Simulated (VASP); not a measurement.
Method: PBEsol GGA, VASP's PBE PAW potentials (set 64) (plane waves; VASP).

Gaps are without spin-orbit coupling.

**Question.** Order these relaxed crystals by band gap, smallest first: LiBr, Fm-3m (225); MgSe, Fm-3m (225); ZnCl2, I-42d (122); SnO2, P4_2/mnm (136).

**Answer.** SnO2, P4_2/mnm (136) (0.88 eV), MgSe, Fm-3m (225) (1.77 eV), ZnCl2, I-42d (122) (4.04 eV), LiBr, Fm-3m (225) (4.98 eV)
